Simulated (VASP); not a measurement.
These are PBE GGA, VASP's PBE PAW potentials (set 64) (plane waves; VASP) values and carry that method's errors.

VASP ran on this input.

### INCAR
```
SYSTEM = PdIn(110) slab
PREC = Normal; ENCUT = 400; LREAL = .FALSE.
LASPH = .TRUE.
EDIFF = 1E-6; NELM = 100; NELMIN = 4
ALGO = Normal; LMAXMIX = 4
ISMEAR = 1; SIGMA = 0.1
GGA = PE
LWAVE = .FALSE.; LCHARG = .FALSE.; LORBIT = 11
LVHAR = .TRUE.
DIPOL = 0.5 0.5 0.5
LDIPOL = .TRUE.; IDIPOL = 3
```

**KPOINTS**
```
Automatic
0
gamma
 8 6 1
```

File POSCAR:
```
PdIn(110) slab
1
    3.3094645777     0.0000000000     0.0000000000
    0.0000000000     4.6802896108     0.0000000000
    0.0000000000     0.0000000000    31.6554655350
In Pd
7 7
Direct
  0.5000000000   0.0000000000   0.2735104711
  0.5000000000   0.5000000000   0.3514184601
  0.5000000000   1.0000000000   0.4264884140
  0.5000000000   0.5000000000   0.5000000000
  0.5000000000   1.0000000000   0.5735115860
  0.5000000000   0.5000000000   0.6485815399
  0.5000000000   0.0000000000   0.7264895289
  0.0000000000   0.5000000000   0.2820081276
  0.0000000000   0.0000000000   0.3545963739
  0.0000000000   0.5000000000   0.4253312872
  0.0000000000   0.0000000000   0.5000000000
  1.0000000000   0.5000000000   0.5746687128
  0.0000000000   0.0000000000   0.6454036261
  0.0000000000   0.5000000000   0.7179918724
```

POTCAR, in this order: In_d Pd (PBE.64 set). Program: vasp_std. Read from the step before: WAVECAR.

Unless said otherwise, spin-orbit coupling is left out, though it shifts the bands of the heavy elements here.

Task: Predict the energy per atom (σ→0), band gap (on the k-mesh).

Result: 
energy per atom (σ→0): -4.273 eV/atom
band gap (on the k-mesh): none (metal, semimetal or under 0.01 eV)

OSZICAR:
```
       N       E                     dE             d eps       ncg     rms          rms(c)
DAV:   1    -0.598258541093E+02   -0.59826E+02   -0.80472E-05  4664   0.982E-02    0.313E-02
DAV:   2    -0.598258483640E+02    0.57453E-05   -0.16825E-04  4464   0.150E-01    0.318E-02
DAV:   3    -0.598258299326E+02    0.18431E-04   -0.39891E-05  3696   0.696E-02    0.640E-03
DAV:   4    -0.598258297909E+02    0.14164E-06   -0.51141E-06  3664   0.167E-02
   1 F= -.59825830E+02 E0= -.59823400E+02  d E =-.728832E-02
```

The cell is a thin slab with vacuum, built from PdIn (CsCl type): (110) face.
